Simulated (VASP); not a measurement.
Here is a VASP 6.6.1 calculation.

The input INCAR:

```
PREC = Accurate
ENCUT = 520
EDIFF = 1E-6
ISMEAR = 0
SIGMA = 0.1
LREAL = F
LASPH = T
NELM = 100
ALGO = Normal
ISIF = 2
LWAVE = F
LCHARG = F
LDIPOL = T
IDIPOL = 3
DIPOL = 0.5 0.5 0.294
GGA = PE
NBANDS = 15
```

Contents of KPOINTS:

```
regular mesh
0
Gamma
  6 6 1
```

POSCAR

```
Be3Si2
1.0
    6.3668604054     -3.6759085689      0.0000000000
    0.0000000000      7.3518171379      0.0000000000
    0.0000000000      0.0000000000     23.8000000000
Be Si
3 2
Direct
    0.3333333333      0.1666849010      0.2941176471
   -0.1666484324      0.6666666667      0.2941176471
    0.8333150990      0.1666484324      0.2941176471
    0.0000000000      0.0000000000      0.2941176471
    0.6666666667      0.3333333333      0.2941176471
```

Potentials or basis: VASP PAW PBE potentials, release 64 (Be, Si).

Run with:

```bash
$ cat potpaw_PBE.64/Be/POTCAR potpaw_PBE.64/Si/POTCAR > POTCAR
$ mpirun -np 1 vasp_std > vasp.out
```

Question: What does it give for the band gap on the k mesh?

Answer: None (metal or under the smearing width).

Run time: the PBE single point behind this (5 atoms in its input) took 2.8 min of wall time on one MPI rank of Intel Xeon 6975P-C (Granite Rapids). The host was shared with other jobs.
